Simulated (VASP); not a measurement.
These are PBE GGA, VASP's PBE PAW potentials (set 64) (plane waves; VASP 6.6.1) values and carry that method's errors.

A VASP calculation is set up with these files.

### POSCAR
```
Ga5In3As8
1
    0.0000000000     5.9289441521     5.9068753137
    5.9068753137     0.0000000000     5.9068753137
    5.9068753137     5.9289441521     0.0000000000
Ga As In
5 8 3
Direct
  0.0001486574   0.9998513426   0.9998513426
  0.0001486574   0.5001486574   0.9998513426
  0.5000000000   1.0000000000   0.0000000000
  0.4998513426   0.9998513426   0.5001486574
  0.4998513426   0.5001486574   0.5001486574
  0.1294426261   0.1295774297   0.1114025144
  0.1348108887   0.1151775870   0.6348108887
  0.1152006357   0.6348108887   0.1151775870
  0.1348108887   0.6152006357   0.6348108887
  0.6295774297   0.1114025144   0.1295774297
  0.6114025144   0.1295774297   0.6294426261
  0.6295774297   0.6294426261   0.1295774297
  0.6151775870   0.6348108887   0.6152006357
  0.9997088938   0.0002911062   0.4997088938
  0.0000000000   0.5000000000   0.5000000000
  0.5002911062   0.4997088938   0.0002911062
```

INCAR:
```
ISMEAR = 0   ! Gaussian
NELM = 100   ! most electronic steps
SIGMA = 0.05   ! width (eV)
LCHARG = .FALSE.
EDIFF = 1E-6   ! SCF stop (eV)
LREAL = Auto   ! projection in real space or not
ALGO = Normal
PREC = Accurate
LMAXMIX = 4
GGA = PE   ! PBE
ENCUT = 400   ! plane-wave cut-off (eV)
SYSTEM = Ga5In3As8
LWAVE = .TRUE.
LASPH = .TRUE.
```

KPOINTS:
```
Automatic mesh
0
Gamma
4 4 4
0 0 0
```

POTCAR, in this order: Ga_d As In_d (PBE.64 set). Program: vasp_std.

Problem. What will the output report for the number of irreducible k-points (NKPTS), largest plane-wave count, number of space-group operations, FFT grid (NGX, NGY, NGZ)?

Solution. 
```yaml
number of irreducible k-points (NKPTS): 13
largest_plane_wave_count: 7599
number_of_space_group_operations: 8
FFT grid (NGX, NGY, NGZ): 56 × 54 × 56
```
